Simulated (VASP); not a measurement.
Crystal: Bi2PO6.

```xyz
9
Lattice="0.0000 3.9713 3.9713 3.9713 0.0000 3.9713 3.9713 3.9713 0.0000" Properties=species:S:1:pos:R:3 pbc="T T T"
Bi    1.9856    1.9856    1.9856
Bi    5.9569    5.9569    5.9569
P     0.0000    0.0000    0.0000
O     1.9062    3.9713    3.9713
O     3.9713    1.9062    3.9713
O     6.0363    3.9713    3.9713
O     3.9713    6.0363    3.9713
O     3.9713    3.9713    1.9062
O     3.9713    3.9713    6.0363
```

The cell was built by a generator and needn't be a form met in nature.

The cell isn't the ideal one: species swapped into the Cs2PbCl6 type (Fm-3m, No. 225).

| Item | Value |
| --- | --- |
| Program | VASP 6.6.1 |
| Task | relaxation of cell and atoms |
| Functional | PBE |
| Potentials or basis | VASP PAW PBE potentials, release 64 (Bi_d, P, O) |
| Cutoff | 600 eV |
| k mesh | 4 × 4 × 4 |
| Occupations | gaussian, width 0.1 eV |
| Spin | no spin polarisation |

At the start: pressure -24.7 GPa; volume 13.92 Å³/atom.

Question: Where does the relaxation end?

Answer: Over 9 steps the energy falls by 333.3 meV/atom and the volume is 11.65 Å³/atom (-16.3 %); space group Fm-3m (No. 225, to 0.05 Å).

Step by step:
```
step  energy change (eV)  largest force (eV/Å)  pressure (GPa)  volume (Å³)
   1              0.0000                3.0455          -24.68       125.26
   2             -0.6520                4.7648           45.36        90.28
   3             -2.9736                0.4807           -0.64       103.92
   4             -2.9798                0.3307            0.76       103.29
   5             -2.9796                0.2287            1.69       102.88
   6             -2.9966                0.0488            1.27       103.97
   7             -2.9971                0.1044            1.27       104.19
   8             -2.9942                0.1542           -1.66       105.75
   9             -2.9997                0.0019            0.01       104.81
```

Final structure:
```
Bi P O
1.0
     0.00000    3.74223    3.74223
     3.74223    0.00000    3.74223
     3.74223    3.74223    0.00000
Bi P O
2 1 6
Cartesian
  1.8711 1.8711 1.8711
  5.6133 5.6133 5.6133
  0.0000 0.0000 0.0000
  1.7031 3.7422 3.7422
  3.7422 1.7031 3.7422
  5.7814 3.7422 3.7422
  3.7422 5.7814 3.7422
  3.7422 3.7422 1.7031
  3.7422 3.7422 5.7814
```

Caveat: the volume moved by over 15 % at a fixed basis, so the end points are rough; an odd number of electrons without spin polarisation forces a metal; a magnetic or distorted state may lie lower.

Timing: the PBE cell relaxation behind this (9 atoms in its input) took 6.2 min (wall time) on one MPI rank of Intel Xeon Platinum 8488C (Sapphire Rapids). Launch command: `mpirun -np 1 vasp_std > vasp.out`. The host was shared with other jobs, which can slow a run.
